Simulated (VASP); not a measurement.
# TaAgO3 (P1) in VASP: notebook

TaAgO3 is run at these levels: PBE; tasks: single point.

Everything below comes from runs of VASP 6.6.1. Logs are shortened: lines on timing, memory, paths and dates and some standing lists are left out, and cuts for length are marked.

### 1 The cell of the first run

The typed cell holds 10 atoms: a = 5.416 Å, b = 5.553 Å, c = 5.875 Å, α = 119.96°, β = 89.58°, γ = 120.32°.

### 2 Single point, PBE

Input file INCAR:

```
  PREC = Accurate
  ENCUT = 520
  EDIFF = 1E-6
  ISMEAR = -1
  SIGMA = 0.1
  LREAL = F
  LASPH = T
  NELM = 120
  ALGO = Normal
  ISIF = 2
  LWAVE = F
  LCHARG = F
  GGA = PE
  NBANDS = 51
  GGA_COMPAT = F
```

Input file KPOINTS:

```
Automatic mesh
0
Gamma
  3 4 3
```

Input file POSCAR:

```
TaAgO3
1.0
    5.4159870000     -0.0543620000     -0.0120580000
   -2.7550730000      4.8201000000     -0.0846220000
    0.0214130000     -3.2818470000      4.8731040000
Ta O Ag
2 6 2
Direct
    0.9818903494      0.9854864690      0.0295518975
    0.4908050726      0.0120366155      0.4847457986
    0.8212407283      0.4889793250      0.7401871434
    0.2389140142      0.0720326513      0.7688328368
    0.7268808289      0.9357242614      0.7451327916
    0.7423914931      0.9107213155      0.2434049870
    0.1886745966      0.4660164056      0.2523258848
    0.2803426984      0.0406088418      0.2435395948
    0.2504156856      0.4971682344      0.7460739362
    0.7832629881      0.5252791744      0.2598099198
```

Potentials or basis: VASP PAW PBE potentials, release 64 (Ta_pv, O, Ag).

Started as:

```bash
cat potpaw_PBE.64/Ta_pv/POTCAR potpaw_PBE.64/O/POTCAR potpaw_PBE.64/Ag/POTCAR > POTCAR
mpirun -np 1 vasp_std > vasp.out
```

OUTCAR:

```text
PREC = Accurate
   ENCUT = 520
   EDIFF = 1E-6
   ISMEAR = -1
   LREAL = F
   LASPH = T
   NELM = 120
   ISIF = 2
   GGA = PE

 ion  position               nearest neighbor table
   1  0.982  0.985  0.030-   6 1.84   8 1.85   7 1.90   5 1.99   3 2.04   4 2.13  10 3.19   9 3.25
                            10 3.34   9 3.42   9 3.45  10 3.54
   2  0.491  0.012  0.485-   3 1.94   8 1.94   6 2.03   7 2.15   4 2.15   5 2.32  10 3.13   9 3.27
                             9 3.36  10 3.40  10 3.50   9 3.55   9 3.58
   3  0.821  0.489  0.740-   2 1.94   1 2.04   9 2.30
   4  0.239  0.072  0.769-   1 2.13   2 2.15   9 2.40  10 2.78
   5  0.727  0.936  0.745-   1 1.99   2 2.32   9 2.50  10 2.76
   6  0.742  0.911  0.243-   1 1.84   2 2.03  10 2.31
   7  0.189  0.466  0.252-   1 1.90   2 2.15  10 2.38
   8  0.280  0.041  0.244-   1 1.85   2 1.94  10 2.65
   9  0.250  0.497  0.746-   3 2.30   4 2.40   5 2.50   1 3.25   2 3.27   2 3.36   1 3.42   1 3.45
                             2 3.55   2 3.58
  10  0.783  0.525  0.260-   6 2.31   7 2.38   8 2.65   5 2.76   4 2.78   2 3.13   1 3.19   1 3.34
                             2 3.40   2 3.50   1 3.54

  LATTYP: Found a triclinic cell.
 ALAT       =     9.5148235321
 B/A-ratio  =     0.5835696946
 C/A-ratio  =     1.3940191365
 COS(alpha) =     0.0023848607
 COS(beta)  =     0.4600075965
 COS(gamma) =     0.8709438035

  Lattice vectors:

 A1 = (  -8.1710600000,   4.8744620000,  -0.0725640000)
 A2 = (  -2.7550730000,   4.8201000000,  -0.0846220000)
 A3 = ( -10.7592280000,  -6.1952670000,  -4.6676860000)

Analysis of symmetry for initial positions (statically):
=====================================================================
 Subroutine PRICEL returns:
 Original cell was already a primitive cell.

 Routine SETGRP: Setting up the symmetry group for a
 triclinic supercell.

 Subroutine GETGRP returns: Found  1 space group operations
 (whereof  1 operations were pure point group operations)
 out of a pool of  2 trial point group operations.

The static configuration has the point symmetry C_1 .

Analysis of symmetry for dynamics (positions and initial velocities):
=====================================================================
 Subroutine PRICEL returns:
 Original cell was already a primitive cell.

 Routine SETGRP: Setting up the symmetry group for a
 triclinic supercell.

 Subroutine GETGRP returns: Found  1 space group operations
 (whereof  1 operations were pure point group operations)
 out of a pool of  2 trial point group operations.

The dynamic configuration has the point symmetry C_1 .

 Subroutine INISYM returns: Found  1 space group operations
 (whereof  1 operations are pure point group operations),
 and found     1 'primitive' translations

----------------------------------------------------------------------------------------

                                     Primitive cell

  volume of cell :     124.8737

  direct lattice vectors                    reciprocal lattice vectors
     5.415987000 -0.054362000 -0.012058000     0.185876931  0.107500217  0.071580472
    -2.755073000  4.820100000 -0.084622000     0.002438338  0.211357037  0.142330073
     0.021413000 -3.281847000  4.873104000     0.000502276  0.003936237  0.207856712

  length of vectors
     5.416273240  5.552562663  5.875212408     0.226341102  0.254824630  0.207894586

  position of ions in fractional coordinates (direct lattice)
     0.981890349  0.985486469  0.029551897
     0.490805073  0.012036616  0.484745799
     0.821240728  0.488979325  0.740187143
     0.238914014  0.072032651  0.768832837
     0.726880829  0.935724261  0.745132792
     0.742391493  0.910721315  0.243404987
     0.188674597  0.466016406  0.252325885
     0.280342698  0.040608842  0.243539595
     0.250415686  0.497168234  0.746073936
     0.783262988  0.525279174  0.259809920

  ion indices of the primitive-cell ions
   primitive index   ion index
                 1           1
                 2           2
                 3           3
                 4           4
                 5           5
                 6           6
                 7           7
                 8           8
                 9           9
                10          10

----------------------------------------------------------------------------------------

 KPOINTS: Automatic mesh

Automatic generation of k-mesh.
 Grid dimensions read from file:
 generate k-points for:    3    4    3

 Generating k-lattice:

  Cartesian coordinates                     Fractional coordinates (reciprocal lattice)
     0.061958977  0.035833406  0.023860157     0.333333333 -0.000000000  0.000000000
     0.000609585  0.052839259  0.035582518    -0.000000000  0.250000000  0.000000000
     0.000167425  0.001312079  0.069285571     0.000000000 -0.000000000  0.333333333

  Length of vectors
     0.075447034  0.063706158  0.069298195

  Shift w.r.t. Gamma in fractional coordinates (k-lattice)
     0.000000000  0.000000000  0.000000000

 Subroutine IBZKPT returns following result:
 ===========================================

 Found     19 irreducible k-points:

 Following reciprocal coordinates:
            Coordinates               Weight
  0.000000  0.000000  0.000000      1.000000
  0.333333 -0.000000 -0.000000      2.000000
  0.000000  0.250000 -0.000000      2.000000
  0.333333  0.250000 -0.000000      2.000000
 -0.333333  0.250000  0.000000      2.000000
  0.000000  0.500000 -0.000000      1.000000
[... 11 lines left out ...]
  0.333333 -0.250000  0.333333      2.000000
 -0.333333 -0.250000  0.333333      2.000000
   k-points           NKPTS =     19   k-points in BZ     NKDIM =     19   number of bands    NBANDS=     51
   number of dos      NEDOS =    301   number of ions     NIONS =     10
   total plane-waves  NPLWV =  80640
   dimension x,y,z NGX =    40 NGY =   42 NGZ =   48
   dimension x,y,z NGXF=    80 NGYF=   84 NGZF=   96
   ions per type =               2   6   2
   NGX,Y,Z   is equivalent  to a cutoff of  12.28, 12.57, 13.58 a.u.
   NGXF,Y,Z  is equivalent  to a cutoff of  24.56, 25.15, 27.16 a.u.
 SYSTEM =  unknown system
   PREC   = accura    normal or accurate (medium, high low for compatibility)
   ISTART =      0    job   : 0-new  1-cont  2-samecut
   ICHARG =      2    charge: 1-file 2-atom 10-const
   ISPIN  =      1    spin polarized calculation?
   LNONCOLLINEAR =      F non collinear calculations
   LSORBIT =      F    spin-orbit coupling
   LASPH  =      T    aspherical Exc in radial PAW
   ENCUT  =  520.0 eV  38.22 Ry    6.18 a.u.  10.07 10.32 10.92*2*pi/ulx,y,z
   NELM   =    120;   NELMIN=  2; NELMDL= -5     # of ELM steps
   EDIFF  = 0.1E-05   stopping-criterion for ELM
   LREAL  =      F    real-space projection
   EDIFFG = 0.1E-04   stopping-criterion for IOM
   NSW    =      0    number of steps for IOM
   IBRION =     -1    ionic relax: 0-MD 1-quasi-New 2-CG
   NFREE  =      0    steps in history (QN), initial steepest desc. (CG)
   ISIF   =      2    stress and relaxation
   ISYM   =      2    0-nonsym 1-usesym 2-fastsym
   POTIM  = 0.5000    time-step for ionic-motion
   TEBEG  =    0.0;   TEEND  =   0.0 temperature during run
   PSTRESS=    0.0 pullay stress
   NELECT =      80.0000    total number of electrons
   NUPDOWN=      -1.0000    fix difference up-down
   EMIN   =  10.00;   EMAX   =-10.00  energy-range for DOS
   EFERMI =   0.00;   METHOD = LEGACY
   ISMEAR =    -1;   SIGMA  =   0.10  broadening in eV -4-tet -1-fermi 0-gaus
   EFERMI_NEDOS =   21; number of points for ismear=-14 and -15
   IALGO  =     38    algorithm
   IMIX   =      4    mixing-type and parameters
     AMIX     =   0.40;   BMIX     =  1.00
     AMIX_MAG =   1.60;   BMIX_MAG =  1.00
  volume/ion in A,a.u.               =      12.49        84.27
  Fermi-wavevector in a.u.,A,eV,Ry     =   1.411284  2.666941 27.099047  1.991724
  Thomas-Fermi vector in A             =   2.533152
   LORBIT       =      0    0 simple, 1 ext, 2 COOP (PROOUT), +10 PAW based schemes
   GGA     = PE    functional components
   LHFCALC =     F    Hartree Fock is set to
   AEXX    =    0.0000 exact exchange contribution
   IVDW    =     0    specifies the selected vdW correction
   LEPSILON=     F    determine dielectric tensor
   LRPA    =     F    only Hartree local field effects (RPA)
 non-spin polarized calculation
  energy-cutoff  :      520.00
  volume of cell :      124.87
 maximum number of plane-waves:      3384
   NGX = 21   NGY = 21   NGZ = 21

 number of electron      80.0000000 magnetization

 Free energy of the ion-electron system (eV)
  ---------------------------------------------------
  ext. energy  EPLUGINS =         0.00000000
  ---------------------------------------------------
  free energy    TOTEN  =       -76.84401807 eV

  energy without entropy =      -76.84361498  energy(sigma->0) =      -76.84381653

 E-fermi :   5.0813     XC(G=0): -11.4365

 val. band max:        4.3749752431   @ k =   0.0000   0.5000   0.3333
 cond. band min:       5.7067901453   @ k =   0.0000   0.0000   0.0000
 fundamental gap:      1.3318149021
 Fermi energy:         5.0813093888

 k-point     1 :       0.0000    0.0000    0.0000
  band No.  band energies     occupation
      1     -31.5354      2.00000
      2     -31.4957      2.00000
      3     -31.4230      2.00000
      4     -30.7727      2.00000
      5     -30.7102      2.00000
      6     -30.6608      2.00000
[... 43 lines left out ...]
     50      10.3330      0.00000
     51      13.5121      0.00000

 k-point     2 :       0.3333   -0.0000   -0.0000
  band No.  band energies     occupation
      1     -31.5349      2.00000
      2     -31.4947      2.00000
      3     -31.4223      2.00000
      4     -30.7743      2.00000
      5     -30.7112      2.00000
      6     -30.6628      2.00000
[... 910 lines left out ...]
 k-point    19 :      -0.3333   -0.2500    0.3333
  band No.  band energies     occupation
      1     -31.5361      2.00000
      2     -31.4945      2.00000
      3     -31.4224      2.00000
      4     -30.7734      2.00000
      5     -30.7111      2.00000
      6     -30.6630      2.00000
[... 43 lines left out ...]
     50      11.0277      0.00000
     51      11.6751      0.00000

------------------------ aborting loop because EDIFF is reached ----------------------------------------

  FORCE on cell =-STRESS in cart. coord.  units (eV):
  Direction    XX          YY          ZZ          XY          YZ          ZX
  --------------------------------------------------------------------------------------
  -------------------------------------------------------------------------------------
  Total        8.3761740      3.2073258     -0.3667019      0.5778588      0.4343491      1.9590595
  in kB      107.4695531     41.1512312     -4.7049279      7.4141525      5.5728676     25.1354908
  external PRESSURE =      47.9719521 kB  Pullay stress =       0.0000000 kB

 VOLUME and BASIS-vectors are now :
 -----------------------------------------------------------------------------
  energy-cutoff  :      520.00
  volume of cell :      124.87
      direct lattice vectors                 reciprocal lattice vectors
     5.415987000 -0.054362000 -0.012058000     0.185876931  0.107500217  0.071580472
    -2.755073000  4.820100000 -0.084622000     0.002438338  0.211357037  0.142330073
     0.021413000 -3.281847000  4.873104000     0.000502276  0.003936237  0.207856712

 POSITION                                       TOTAL-FORCE (eV/Angst)
 -----------------------------------------------------------------------------------
      2.60345      4.59978      0.04878        -1.635581      3.736934     -5.386233
      2.63541     -1.55952      2.35528        -0.333463     -2.757762      3.209877
      3.11650     -0.11690      3.55573        -0.128163     -1.123385     -1.069991
      1.11196     -2.18898      3.73763         3.063966      0.966189     -1.884226
      1.37474      2.02536      3.54316        -2.087534     -0.165258     -0.464787
      1.51689      3.55059      1.10012        -2.733480     -1.476897      1.702279
     -0.25665      1.40789      1.18790        -0.552389      2.351914      1.704785
      1.41167     -0.61876      1.17998         3.994108     -1.015824      2.029970
      0.00249     -0.06571      3.59061         0.481671      0.084436      0.076727
      2.80052      1.63666      1.21219        -0.069137     -0.600348      0.081599
 -----------------------------------------------------------------------------------
    total drift:                               -0.000035      0.000453     -0.000269

  FREE ENERGIE OF THE ION-ELECTRON SYSTEM (eV)
  ---------------------------------------------------
  free  energy   TOTEN  =       -76.8440180730 eV

  energy  without entropy=      -76.8436149845  energy(sigma->0) =      -76.84381653
```

It took 2.5 min on 1 thread of Intel Xeon (Emerald Rapids), shared host; peak memory 0.33 GiB.

Results:

- Free energy: -76.8440 eV
- Pressure: 4.8 GPa
- Largest force: 6.757 eV/Å
- Band gap on the k mesh: 1.33 eV (least direct gap 1.50 eV)

Forces in eV/Å, atoms in the order of the input:
```
Ta  -1.636  3.737 -5.386
Ta  -0.333 -2.758  3.210
O   -0.128 -1.123 -1.070
O    3.064  0.966 -1.884
O   -2.088 -0.165 -0.465
O   -2.733 -1.477  1.702
O   -0.552  2.352  1.705
O    3.994 -1.016  2.030
Ag   0.482  0.084  0.077
Ag  -0.069 -0.600  0.082
```

Caveat: the stress differs along the axes, from -0 to 11 GPa; spin-orbit coupling is left out, which moves the levels of the heavy elements; forces of over 1 eV/Å act on the atoms, so gaps and moduli don't describe the material at rest.

### 3 Single point, PBE

Input file INCAR:

```
  ALGO = Normal
  EDIFF = 1E-6
  ENCUT = 520
  GGA = PE
  GGA_COMPAT = False
  ISIF = 2
  ISMEAR = -1
  LASPH = True
  LCHARG = True
  LELF = True
  LREAL = False
  LVHAR = True
  LWAVE = False
  NBANDS = 51
  NELM = 120
  PREC = Accurate
  SIGMA = 0.1
```

Input file KPOINTS:

```
k-points
0
Gamma
  3 4 3
```

Input file POSCAR:

```
TaAgO3
1.0
    5.4159870000     -0.0543620000     -0.0120580000
   -2.7550730000      4.8201000000     -0.0846220000
    0.0214130000     -3.2818470000      4.8731040000
Ta O Ag
2 6 2
Direct
    0.9811305562      0.9860984596      0.0294635813
    0.4905594419      0.0134297390      0.4865899880
    0.8239126550      0.4852050843      0.7352635535
    0.2529410857      0.0845636204      0.7747310351
    0.7232681310      0.9335605590      0.7357070419
    0.7385164135      0.9029707397      0.2362121188
    0.1967060797      0.4688766104      0.2578209204
    0.2869257626      0.0367353116      0.2500006908
    0.2483986310      0.4944741505      0.7445768821
    0.7834327756      0.5249319118      0.2589085767
```

Potentials or basis: VASP PAW PBE potentials, release 64 (Ta_pv, O, Ag).

Started as:

```bash
cat potpaw_PBE.64/Ta_pv/POTCAR potpaw_PBE.64/O/POTCAR potpaw_PBE.64/Ag/POTCAR > POTCAR
mpirun -np 1 vasp_std > vasp.out
```

Run time: 2.5 min. Hardware: 1 thread of Intel Xeon (Emerald Rapids), shared host; peak memory 0.33 GiB.

It converged, with:

```yaml
Free_energy: -77.1831 eV
Pressure: 3.7 GPa
Largest_force: 6.360 eV/Å
Band_gap_on_the_k_mesh: 1.32 eV (least direct gap 1.60 eV)
```

Forces in eV/Å, atoms in the order of the input:
```
Ta  -0.634  3.798 -5.063
Ta   0.303 -3.263  3.779
O   -0.153 -0.323 -0.471
O    2.568  0.544 -1.708
O   -1.192 -0.534  0.326
O   -2.422 -1.235  1.497
O   -0.693  1.586  1.202
O    1.728 -0.053  0.275
Ag   0.526  0.121  0.086
Ag  -0.031 -0.641  0.077
```

Stress tensor (GPa, compression positive):
```
 9.08  1.36  1.86
 1.36  4.00  0.36
 1.86  0.36 -1.95
```

Levels at points of the mesh, in eV from the valence-band top:
```tsv
k point	band 37	band 38	band 39	band 40	band 41	band 42	band 43	band 44
(0.00, 0.00, 0.00)	-1.35	-1.02	-0.56	-0.28	1.32	1.69	1.93	2.00
(0.00, 0.50, 0.00)	-1.09	-0.77	-0.50	-0.03	1.59	2.99	3.19	3.78
```

Caveat: the stress differs along the axes, from -2 to 9 GPa; spin-orbit coupling is left out, which moves the levels of the heavy elements; forces of over 1 eV/Å act on the atoms, so gaps and moduli don't describe the material at rest. A k mesh can miss the band edges.

### 4 Single point, PBE

Input file INCAR:

```
PREC = Accurate ; ENCUT = 520
EDIFF = 1E-6 ; ISMEAR = -1
SIGMA = 0.1 ; LREAL = F
LASPH = T ; NELM = 120
ALGO = Normal ; ISIF = 2
LWAVE = F ; LCHARG = F
GGA = PE ; NBANDS = 51
GGA_COMPAT = F
```

Input file KPOINTS:

```
Automatic mesh
0
Gamma
  3 4 3
```

Input file POSCAR:

```
TaAgO3
1.0
    5.4159870000     -0.0543620000     -0.0120580000
   -2.7550730000      4.8201000000     -0.0846220000
    0.0214130000     -3.2818470000      4.8731040000
Ta O Ag
2 6 2
Direct
    0.9804306905      0.9866703867      0.0288641602
    0.4903361138      0.0145556045      0.4885693384
    0.8255253151      0.4810298014      0.7303900939
    0.2674130158      0.0945912199      0.7777190810
    0.7186633190      0.9313044936      0.7280003651
    0.7325372644      0.8960699941      0.2317258506
    0.2043213899      0.4741934746      0.2639820344
    0.2946418305      0.0336008277      0.2559851299
    0.2467718483      0.4921984327      0.7433096833
    0.7835184207      0.5245259546      0.2581475997
```

Started as:

```bash
cat potpaw_PBE.64/Ta_pv/POTCAR potpaw_PBE.64/O/POTCAR potpaw_PBE.64/Ag/POTCAR > POTCAR
mpirun -np 1 vasp_std > vasp.out
```

Run time: 2.1 min. Hardware: 1 thread of Intel Xeon (Emerald Rapids), shared host; peak memory 0.33 GiB.

The run converged. Its results:

```yaml
Free_energy: -77.3512 eV
Pressure: 3.4 GPa
Largest_force: 6.129 eV/Å
Band_gap_on_the_k_mesh: 1.33 eV (least direct gap 1.65 eV)
```

Forces in eV/Å, atoms in the order of the input:
```
Ta  -0.228  3.626 -4.485
Ta   1.166 -3.980  4.513
O   -0.118  0.601  0.252
O    1.823  0.044 -1.310
O   -0.255 -0.892  1.104
O   -1.542 -0.614  0.877
O   -0.780  0.566  0.510
O   -0.610  1.145 -1.617
Ag   0.557  0.147  0.095
Ag  -0.012 -0.643  0.061
```

Stress tensor (GPa, compression positive):
```
 8.61  0.98  2.46
 0.98  3.89 -0.14
 2.46 -0.14 -2.38
```

Levels at points of the mesh, in eV from the valence-band top:
```
           k point  band 36  band 37  band 38  band 39  band 40  band 41  band 42  band 43  band 44  band 45
(0.00, 0.00, 0.00)    -1.49    -1.32    -1.03    -0.53    -0.32     1.33     1.81     2.11     2.19     3.48
(0.00, 0.50, 0.00)    -1.28    -1.07    -0.73    -0.52    -0.02     1.75     3.16     3.32     3.58     4.22
```

Caveat: the stress differs along the axes, from -2 to 9 GPa; spin-orbit coupling is left out, which moves the levels of the heavy elements; forces of over 1 eV/Å act on the atoms, so gaps and moduli don't describe the material at rest. A k mesh can miss the band edges.

### 5 Summary

| cell | gap on the mesh (eV) | pressure (GPa) | largest force (eV/Å) |
| --- | --- | --- | --- |
| as given, atomic positions A | 1.33 | 4.8 | 6.76 |
| as given, atomic positions B | 1.32 | 3.7 | 6.36 |
| as given, atomic positions C | 1.33 | 3.4 | 6.13 |

Alike in all rows: task single point; level PBE; potentials or basis VASP PAW PBE potentials, release 64 (Ta_pv, O, Ag); no spin polarisation; k mesh 3 × 4 × 3; cutoff (eV) 520; smearing fermi-dirac 0.1 eV.

Caveats: spin-orbit coupling is left out, which moves the levels of the heavy elements; forces of over 1 eV/Å act on the atoms, so gaps and moduli don't describe the material at rest; the stress differs along the axes, from -2 to 9 GPa (at least some runs); the stress differs along the axes, from -0 to 11 GPa (at least some runs).

Total energies depend on the potentials used, so only differences within one code and one set of settings carry meaning.
